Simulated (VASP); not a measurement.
```
CELL_PARAMETERS angstrom
      1.35960    -2.35489     0.00000
      1.35960     2.35489     0.00000
      0.00000     0.00000     4.28559
ATOMIC_POSITIONS crystal
  Ru 0.33333 0.66667 0.25000
  Ru 0.66667 0.33333 0.75000
```

Level of theory: PBE GGA, VASP's PBE PAW potentials (set 64) (plane waves; VASP). Numerical set-up: 480 eV cut-off, 18×18×10 Γ-centred mesh, first-order Methfessel-Paxton smearing of 0.10 eV, potentials Ru_pv.

Each row applies one change to this cell, which was relaxed at other settings and keeps the small stress of the first row; at a fixed cut-off the stress holds a Pulay part, so it need not integrate to ΔE exactly. Stress is in GPa, positive when the cell is compressed.

| change | ΔE (meV/atom) | σxx | σyy | σzz | largest shear component, with its sign (GPa) | largest force (eV/Å) |
|---|---|---|---|---|---|---|
| none | 0.0 | 0.55 | 0.55 | 1.68 | 0.00 | 0.000 |
| isotropic strain of +0.5 % | 1.7 | -3.92 | -3.92 | -3.13 | 0.00 | 0.000 |
| isotropic strain of -0.5 % | … | … | … | … | … | … |
| isotropic strain of +1.0 % | 9.2 | -8.04 | -8.04 | -7.58 | 0.00 | 0.000 |
| isotropic strain of -1.0 % | 15.3 | 10.61 | 10.61 | 12.49 | 0.00 | 0.000 |
| isotropic strain of +1.5 % | 22.1 | -11.85 | -11.85 | -11.69 | 0.00 | 0.000 |
| isotropic strain of -1.5 % | 33.1 | 16.25 | 16.25 | 18.55 | 0.00 | 0.000 |
| isotropic strain of +2.0 % | 40.1 | -15.35 | -15.35 | -15.47 | 0.00 | 0.000 |
| isotropic strain of -2.0 % | … | … | … | … | … | … |
| isotropic strain of +2.5 % | 62.9 | -18.56 | -18.56 | -18.95 | 0.00 | 0.000 |
| isotropic strain of -2.5 % | 90.8 | 28.87 | 28.87 | 32.11 | 0.00 | 0.000 |
| isotropic strain of +3.0 % | 90.2 | -21.51 | -21.51 | -22.14 | 0.00 | 0.000 |
| isotropic strain of -3.0 % | 131.6 | 35.91 | 35.91 | 39.67 | 0.00 | 0.000 |

Task: Some entries are withheld; supply them.

Result: 
- isotropic strain of -2.0 %, ΔE (meV/atom): 58.1
- isotropic strain of -2.0 %, σxx: 22.33
- isotropic strain of -2.0 %, σyy: 22.33
- isotropic strain of -2.0 %, σzz: 25.08
- isotropic strain of -2.0 %, largest shear component, with its sign (GPa): 0.00
- isotropic strain of -2.0 %, largest force (eV/Å): 0.000
- isotropic strain of -0.5 %, ΔE (meV/atom): 4.4
- isotropic strain of -0.5 %, σxx: 5.39
- isotropic strain of -0.5 %, σyy: 5.39
- isotropic strain of -0.5 %, σzz: 6.88
- isotropic strain of -0.5 %, largest shear component, with its sign (GPa): 0.00
- isotropic strain of -0.5 %, largest force (eV/Å): 0.000

Failed runs are left out, and for metals the shear rows, which the mesh's noise covers.

The compound is Ru in the hcp structure.
